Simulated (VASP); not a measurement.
# LuTeCl in VASP: further runs

One slab, LuTeCl, is run at these levels: PBE+D3(BJ); tasks: relaxation of the atoms, single point.

All numbers are computed with VASP 6.6.1; they aren't measurements. Logs are shortened: lines on timing, memory, paths and dates and some standing lists are left out, and cuts for length are marked.

## 1. The slab as given

The cell holds a slab with vacuum, 3 atoms: a = 3.966 Å, b = 3.966 Å, c = 32.000 Å, α = 90.00°, β = 90.00°, γ = 120.00°.

The cell was built by a generator and needn't be a form met in nature.

## 2. Relaxation of the atoms, PBE+D3(BJ) (strain along x -0.020, atoms relaxed)

Input file INCAR:

```
PREC     = Accurate       # precision mode
ENCUT    = 520            # plane-wave cutoff, eV
EDIFF    = 1E-7           # SCF threshold, eV
ISMEAR   = 0              # smearing method
SIGMA    = 0.02           # smearing width, eV
LREAL    = False          # projectors in reciprocal space
LASPH    = True           # aspherical terms in the spheres
NELM     = 60             # most SCF steps
ALGO     = Fast           # electronic algorithm
ISIF     = 2              # what is computed and relaxed
LWAVE    = False          # write WAVECAR
LCHARG   = False          # write CHGCAR
LDIPOL   = True         
IDIPOL   = 3            
DIPOL    = 0.5 0.5 0.500
GGA      = PE             # functional
IVDW     = 12             # dispersion correction
IBRION   = 2              # ionic algorithm
NSW      = 60             # ionic steps
EDIFFG   = -0.01          # ionic threshold
```

Input file KPOINTS:

```
regular mesh
0
Gamma
  9 9 1
```

Input file POSCAR:

```
LuTeCl
1.0
    3.8703299561      0.0000000000      0.0000000000
   -1.9351649780      3.4202082276      0.0000000000
    0.0000000000      0.0000000000     32.0000000000
Lu Te Cl
1 1 1
Direct
    0.0000000000      0.0000000000      0.4989430484
    0.3333333333      0.6666666667      0.5555422508
    0.3333333333      0.6666666667      0.4455147009
```

Potentials or basis: VASP PAW PBE potentials, release 64 (Lu, Te, Cl).

Started as:

```bash
> cat potpaw_PBE.64/Lu/POTCAR potpaw_PBE.64/Te/POTCAR potpaw_PBE.64/Cl/POTCAR > POTCAR
> mpirun -np 1 vasp_std > vasp.out
```

OUTCAR:

```text
PREC = Accurate
   ENCUT = 520
   EDIFF = 1E-7
   ISMEAR = 0
   LREAL = False
   LASPH = True
   NELM = 60
   ISIF = 2
   GGA = PE
   IVDW = 12
   IBRION = 2
   NSW = 60
   EDIFFG = -0.01
 IVDW          = 12

 ion  position               nearest neighbor table
   1  0.000  0.000  0.499-   3 2.82   3 2.82   3 2.85   2 2.89   2 2.89   2 2.91
   2  0.333  0.667  0.556-   1 2.89   1 2.89   1 2.91
   3  0.333  0.667  0.446-   1 2.82   1 2.82   1 2.85

  LATTYP: Found a base centered orthorhombic cell.
 ALAT       =     3.8703299561
 B/A-ratio  =     1.7673987833
 C/A-ratio  =     8.2680289182

  Lattice vectors:

 A1 = (   1.9351649780,  -3.4202082276,   0.0000000000)
 A2 = (   1.9351649781,   3.4202082276,   0.0000000000)
 A3 = (   0.0000000000,   0.0000000000,  32.0000000000)

Analysis of symmetry for initial positions (statically):
=====================================================================
 Subroutine PRICEL returns:
 Original cell was already a primitive cell.

 Routine SETGRP: Setting up the symmetry group for a
 base centered orthorhombic supercell.

 Subroutine GETGRP returns: Found  2 space group operations
 (whereof  2 operations were pure point group operations)
 out of a pool of  8 trial point group operations.

The static configuration has the point symmetry C_1h.

Analysis of symmetry for dynamics (positions and initial velocities):
=====================================================================
 Subroutine PRICEL returns:
 Original cell was already a primitive cell.

 Routine SETGRP: Setting up the symmetry group for a
 base centered orthorhombic supercell.

 Subroutine GETGRP returns: Found  2 space group operations
 (whereof  2 operations were pure point group operations)
 out of a pool of  8 trial point group operations.

The dynamic configuration has the point symmetry C_1h.

 Subroutine INISYM returns: Found  2 space group operations
 (whereof  2 operations are pure point group operations),
 and found     1 'primitive' translations

----------------------------------------------------------------------------------------

                                     Primitive cell

  volume of cell :     423.5947

  direct lattice vectors                    reciprocal lattice vectors
     3.870329956  0.000000000  0.000000000     0.258375904  0.146189930  0.000000000
    -1.935164978  3.420208228  0.000000000     0.000000000  0.292379859  0.000000000
     0.000000000  0.000000000 32.000000000     0.000000000  0.000000000  0.031250000

  length of vectors
     3.870329956  3.929718541 32.000000000     0.296866305  0.292379859  0.031250000

  position of ions in fractional coordinates (direct lattice)
     0.000000000  0.000000000  0.498943048
     0.333333333  0.666666667  0.555542251
     0.333333333  0.666666667  0.445514701

  ion indices of the primitive-cell ions
   primitive index   ion index
                 1           1
                 2           2
                 3           3

----------------------------------------------------------------------------------------

 KPOINTS: regular mesh

Automatic generation of k-mesh.
 Grid dimensions read from file:
 generate k-points for:    9    9    1

 Generating k-lattice:

  Cartesian coordinates                     Fractional coordinates (reciprocal lattice)
     0.028708434  0.016243326  0.000000000     0.111111111 -0.000000000  0.000000000
     0.000000000  0.032486651  0.000000000     0.000000000  0.111111111  0.000000000
     0.000000000  0.000000000  0.031250000     0.000000000  0.000000000  1.000000000

  Length of vectors
     0.032985145  0.032486651  0.031250000

  Shift w.r.t. Gamma in fractional coordinates (k-lattice)
     0.000000000  0.000000000  0.000000000

 Subroutine IBZKPT returns following result:
 ===========================================

 Found     25 irreducible k-points:

 Following reciprocal coordinates:
            Coordinates               Weight
  0.000000  0.000000  0.000000      1.000000
  0.111111 -0.000000  0.000000      4.000000
  0.222222  0.000000  0.000000      4.000000
  0.333333  0.000000  0.000000      4.000000
  0.444444  0.000000  0.000000      4.000000
  0.000000  0.111111  0.000000      2.000000
[... 16 lines left out ...]
  0.333333  0.333333  0.000000      2.000000
  0.000000  0.444444  0.000000      2.000000
   k-points           NKPTS =     25   k-points in BZ     NKDIM =     25   number of bands    NBANDS=     23
   number of dos      NEDOS =    301   number of ions     NIONS =      3
   total plane-waves  NPLWV = 216000
   dimension x,y,z NGX =    30 NGY =   30 NGZ =  240
   dimension x,y,z NGXF=    60 NGYF=   60 NGZF=  480
   ions per type =               1   1   1
   NGX,Y,Z   is equivalent  to a cutoff of  12.89, 12.69, 12.47 a.u.
   NGXF,Y,Z  is equivalent  to a cutoff of  25.77, 25.38, 24.94 a.u.
 SYSTEM =  unknown system
   PREC   = accura    normal or accurate (medium, high low for compatibility)
[... 63 lines left out ...]

------------------------ aborting loop because EDIFF is reached ----------------------------------------

 Edisp (eV)   -0.67640

 E8    (eV) :    -0.3265

  FORCE on cell =-STRESS in cart. coord.  units (eV):
  Direction    XX          YY          ZZ          XY          YZ          ZX
  --------------------------------------------------------------------------------------
  -------------------------------------------------------------------------------------
  Total       0.96881     0.33432     0.36993     0.00000    -0.11826    -0.00000
  in kB       3.66436     1.26450     1.39919     0.00000    -0.44732    -0.00000
  external pressure =        2.11 kB  Pullay stress =        0.00 kB

 VOLUME and BASIS-vectors are now :
 -----------------------------------------------------------------------------
  energy-cutoff  :      520.00
  volume of cell :      423.59
      direct lattice vectors                 reciprocal lattice vectors
     3.870329956  0.000000000  0.000000000     0.258375904  0.146189930  0.000000000
    -1.935164978  3.420208228  0.000000000     0.000000000  0.292379859  0.000000000
     0.000000000  0.000000000 32.000000000     0.000000000  0.000000000  0.031250000
[... 247 lines left out ...]
 POSITION                                       TOTAL-FORCE (eV/Angst)
 -----------------------------------------------------------------------------------
      0.00000      0.00746     15.96229        -0.000000     -0.004534     -0.000980
     -0.00000      2.27153     17.79068        -0.000000     -0.007169     -0.000330
     -0.00000      2.28129     14.24703         0.000000      0.011703      0.001310
 -----------------------------------------------------------------------------------
    total drift:                                0.000000      0.001899      0.000205

  FREE ENERGIE OF THE ION-ELECTRON SYSTEM (eV)
  ---------------------------------------------------
  free  energy   TOTEN  =       -14.4591879910 eV

  energy  without entropy=      -14.4591879910  energy(sigma->0) =      -14.45918799

--------------------------------------- Ionic step        8  -------------------------------------------

 number of electron      37.9999995 magnetization

 dipolmoment           0.000000      0.000000      0.052810 electrons x Angstroem

 Free energy of the ion-electron system (eV)
  ---------------------------------------------------
  ext. energy  EPLUGINS =         0.00000000
  ---------------------------------------------------
  free energy    TOTEN  =       -13.78446221 eV

  energy without entropy =      -13.78446221  energy(sigma->0) =      -13.78446221

 E-fermi :  -3.0548     XC(G=0):  -2.2159

 val. band max:       -3.2900605284   @ k =   0.0000   0.0000   0.0000
 cond. band min:      -2.5003022682   @ k =   0.0000   0.4444   0.0000
 fundamental gap:      0.7897582602
 Fermi energy:        -3.0548471710

 k-point     1 :       0.0000    0.0000    0.0000
  band No.  band energies     occupation
      1     -59.7803      2.00000
      2     -30.4658      2.00000
      3     -30.4291      2.00000
      4     -30.4280      2.00000
      5     -19.6389      2.00000
      6     -14.0025      2.00000
[... 15 lines left out ...]
     22      -0.2774      0.00000
     23      -0.1197      0.00000
[... 575 lines left out ...]
      1     -59.7771      2.00000
      2     -30.5488      2.00000
      3     -30.4547      2.00000
      4     -30.4372      2.00000
      5     -19.4347      2.00000
      6     -13.1160      2.00000
[... 15 lines left out ...]
     22       0.8066      0.00000
     23       1.1278      0.00000

 [... further k-points ...]

------------------------ aborting loop because EDIFF is reached ----------------------------------------

 vacuum level on the upper side and lower side of the slab       (xc-potential included)         0.320        -0.399

 Edisp (eV)   -0.67476

 E8    (eV) :    -0.3257

  FORCE on cell =-STRESS in cart. coord.  units (eV):
  Direction    XX          YY          ZZ          XY          YZ          ZX
  --------------------------------------------------------------------------------------
  -------------------------------------------------------------------------------------
  Total       0.79938     0.27172    -0.03911     0.00000    -0.02354    -0.00000
  in kB       3.02352     1.02772    -0.14792     0.00000    -0.08902    -0.00000
  external pressure =        1.30 kB  Pullay stress =        0.00 kB

 VOLUME and BASIS-vectors are now :
 -----------------------------------------------------------------------------
  energy-cutoff  :      520.00
  volume of cell :      423.59
      direct lattice vectors                 reciprocal lattice vectors
     3.870329956  0.000000000  0.000000000     0.258375904  0.146189930  0.000000000
    -1.935164978  3.420208228  0.000000000     0.000000000  0.292379859  0.000000000
     0.000000000  0.000000000 32.000000000     0.000000000  0.000000000  0.031250000

 POSITION                                       TOTAL-FORCE (eV/Angst)
 -----------------------------------------------------------------------------------
      0.00000      0.00690     15.96207        -0.000000     -0.005044      0.004284
     -0.00000      2.27001     17.79100        -0.000000     -0.004792     -0.005395
     -0.00000      2.28337     14.24693         0.000000      0.009836      0.001112
 -----------------------------------------------------------------------------------
    total drift:                               -0.000000      0.001281      0.000150

  FREE ENERGIE OF THE ION-ELECTRON SYSTEM (eV)
  ---------------------------------------------------
  free  energy   TOTEN  =       -14.4592179992 eV

  energy  without entropy=      -14.4592179992  energy(sigma->0) =      -14.45921800

 reached required accuracy - stopping structural energy minimisation

 vacuum level on the upper side and lower side of the slab         2.116         1.385
```

Run time: 25 min. Hardware: 1 thread of Intel Xeon 6975P-C (Granite Rapids), shared host; peak memory 0.73 GiB.

Results:

```
Free energy                  : -14.4592 eV
Energy gained by relaxing    : 0.7 meV/atom
Ionic steps                  : 8
Largest force after relaxing : 0.010 eV/Å
Band gap on the k mesh       : 0.79 eV, indirect (least direct gap 1.26 eV)
Dispersion energy per atom   : -0.225 eV
```

Forces on the atoms (eV/Å):
```
Lu   0.000 -0.005  0.004
Te   0.000 -0.005 -0.005
Cl   0.000  0.010  0.001
```

Step by step:
```
step  energy change (eV)  largest force (eV/Å)  pressure (GPa)
   1              0.0000                0.1862            0.21
   2             -0.0017                0.0590            0.18
   3             -0.0018                0.0584            0.15
   4             -0.0021                0.0258            0.14
   5             -0.0022                0.0118            0.13
   6             -0.0022                0.0113            0.13
   7             -0.0022                0.0118            0.13
   8             -0.0022                0.0099            0.13
```

Final structure:
```xyz
3
Lattice="3.8703 0.0000 0.0000 -1.9352 3.4202 0.0000 0.0000 0.0000 32.0000" Properties=species:S:1:pos:R:3 pbc="T T T"
Lu    0.0000    0.0069   15.9621
Te    0.0000    2.2700   17.7910
Cl    0.0000    2.2834   14.2469
```

Caveat: spin-orbit coupling is left out, which moves the levels of the heavy elements.

## 3. Relaxation of the atoms, PBE+D3(BJ) (strain along x +0.050, atoms relaxed)

Input file INCAR:

```
SYSTEM = LuTeCl
PREC = Accurate ; ENCUT = 520
EDIFF = 1E-6 ; ISMEAR = 0
SIGMA = 0.02 ; LREAL = .False.
LASPH = .True. ; NELM = 60
ALGO = Fast ; ISIF = 2
LWAVE = .False. ; LCHARG = .False.
LDIPOL = .True. ; IDIPOL = 3
DIPOL = 0.5 0.5 0.500 ; GGA = PE
IVDW = 12 ; IBRION = 2
NSW = 60 ; EDIFFG = -0.01
```

Input file KPOINTS:

```
Automatic mesh
0
Gamma
  9 9 1
  0 0 0
```

Input file POSCAR:

```
LuTeCl
1.0
    4.1467820958      0.0000000000      0.0000000000
   -2.0733910479      3.4202082276      0.0000000000
    0.0000000000      0.0000000000     32.0000000000
Lu Te Cl
1 1 1
Direct
    0.0000000000      0.0000000000      0.4989430484
    0.3333333333      0.6666666667      0.5555422508
    0.3333333333      0.6666666667      0.4455147009
```

Potentials or basis: VASP PAW PBE potentials, release 64 (Lu, Te, Cl).

Started as:

```bash
> cat potpaw_PBE.64/Lu/POTCAR potpaw_PBE.64/Te/POTCAR potpaw_PBE.64/Cl/POTCAR > POTCAR
> mpirun -np 1 vasp_std > vasp.out
```

Wall time 1.8 h (1 thread of AMD EPYC 7R43 (Zen 3), shared host); peak memory 0.77 GiB.

Results (log left out):

```yaml
Free_energy: -14.4295 eV
Energy_gained_by_relaxing: 3.1 meV/atom
Ionic_steps: 18
Largest_force_after_relaxing: 0.009 eV/Å
Band_gap_on_the_k_mesh: 1.16 eV, indirect (least direct gap 1.59 eV)
Dispersion_energy_per_atom: -0.210 eV
```

Forces on the atoms (eV/Å):
```
Lu   0.000 -0.005  0.000
Te   0.000  0.009 -0.002
Cl   0.000 -0.004  0.002
```

Step by step:
| step | energy change (eV) | largest force (eV/Å) | pressure (GPa) |
| --- | --- | --- | --- |
| 1 | 0.0000 | 0.2804 | -0.97 |
| 2 | -0.0041 | 0.1272 | -0.33 |
| 3 | -0.0046 | 0.1007 | -0.30 |
| 4 | -0.0057 | 0.0588 | -0.29 |
| 5 | -0.0062 | 0.0443 | -0.28 |
| 6 | -0.0062 | 0.0477 | -0.28 |
| 7 | -0.0064 | 0.0410 | -0.28 |
| 8 | -0.0071 | 0.0392 | -0.28 |
| 9 | -0.0079 | 0.0657 | -0.29 |
| 10 | -0.0079 | 0.1615 | -0.30 |
| 11 | -0.0083 | 0.1079 | -0.30 |
| 12 | -0.0084 | 0.0979 | -0.29 |
| 13 | -0.0088 | 0.0710 | -0.29 |
| 14 | -0.0092 | 0.0267 | -0.27 |
| 15 | -0.0092 | 0.0248 | -0.26 |
| 16 | -0.0092 | 0.0199 | -0.27 |
| 17 | -0.0092 | 0.0156 | -0.27 |
| 18 | -0.0092 | 0.0089 | -0.27 |

Final structure:
```
CELL_PARAMETERS angstrom
4.14678 0.00000 0.00000
-2.07339 3.42021 0.00000
0.00000 0.00000 32.00000
ATOMIC_POSITIONS crystal
Lu 0.00171 0.00343 0.49933
Te 0.34380 0.68761 0.55490
Cl 0.32115 0.64230 0.44576
```

Levels at points of the mesh, in eV from the valence-band top:
| k point | band 17 | band 18 | band 19 | band 20 | band 21 | band 22 |
| --- | --- | --- | --- | --- | --- | --- |
| (0.00, 0.00, 0.00) | -1.62 | -0.28 | 0.00 | 2.26 | 2.62 | 2.92 |

Caveat: spin-orbit coupling is left out, which moves the levels of the heavy elements.

## 4. Single point, PBE+D3(BJ)

Input file INCAR:

```
SYSTEM = LuTeCl
PREC = Accurate ; ENCUT = 520
EDIFF = 1E-6 ; ISMEAR = 0
SIGMA = 0.1 ; LREAL = .False.
LASPH = .True. ; NELM = 80
ALGO = Fast ; ISIF = 2
LWAVE = .False. ; LCHARG = .False.
LDIPOL = .True. ; IDIPOL = 3
DIPOL = 0.5 0.5 0.500 ; GGA = PE
IVDW = 12 ; NBANDS = 26
```

Input file KPOINTS:

```
regular mesh
0
Gamma
  6 6 1
  0 0 0
```

Input file POSCAR:

```
LuTeCl
1.0
    3.9659558400      0.0000000000      0.0000000000
   -1.9829779200      3.4346185077      0.0000000000
    0.0000000000      0.0000000000     32.0000000000
Lu Te Cl
1 1 1
Direct
    0.0000000000      0.0000000000      0.5000000000
    0.3333333333      0.6666666667      0.5570016729
    0.3333333333      0.6666666667      0.4429983271
```

Started as:

```bash
> cat potpaw_PBE.64/Lu/POTCAR potpaw_PBE.64/Te/POTCAR potpaw_PBE.64/Cl/POTCAR > POTCAR
> mpirun -np 1 vasp_std > vasp.out
```

Run time: 2.1 min. Hardware: 1 thread of Intel Xeon 6975P-C (Granite Rapids), shared host; peak memory 0.55 GiB.

It converged, with:

* Free energy: -14.4266 eV
* Largest force: 0.618 eV/Å
* Band gap on the k mesh: 1.09 eV, indirect (least direct gap 1.60 eV)
* Dispersion energy per atom: -0.216 eV

Forces in eV/Å, atoms in the order of the input:
```
Lu   0.000  0.000 -0.336
Te   0.000  0.000 -0.282
Cl   0.000  0.000  0.618
```

Levels at points of the mesh, in eV from the valence-band top:
```
           k point  band 16  band 17  band 18  band 19  band 20  band 21  band 22  band 23
(0.00, 0.00, 0.00)    -3.40    -1.86     0.00     0.00     2.33     2.56     3.15     3.15
(0.50, 0.00, 0.00)    -3.66    -3.08    -1.10    -0.51     1.09     3.81     4.13     4.55
```

Caveat: spin-orbit coupling is left out, which moves the levels of the heavy elements.

## 5. Overview

| task | cell | k mesh | smearing | gap on the mesh (eV) | largest force (eV/Å) |
| --- | --- | --- | --- | --- | --- |
| relaxation of the atoms | atoms relaxed from: strain along x -0.020, atoms relaxed | 9 × 9 × 1 | gaussian 0.02 eV | 0.79 | 0.01 |
| relaxation of the atoms | atoms relaxed from: strain along x +0.050, atoms relaxed | 9 × 9 × 1 | gaussian 0.02 eV | 1.16 | 0.01 |
| single point | as given | 6 × 6 × 1 | gaussian 0.1 eV | 1.09 | 0.62 |

Alike in all rows: level PBE+D3(BJ); potentials or basis VASP PAW PBE potentials, release 64 (Lu, Te, Cl); no spin polarisation; cutoff (eV) 520.

Caveats: spin-orbit coupling is left out, which moves the levels of the heavy elements.

Absolute energies hang on the potentials; compare differences alone.
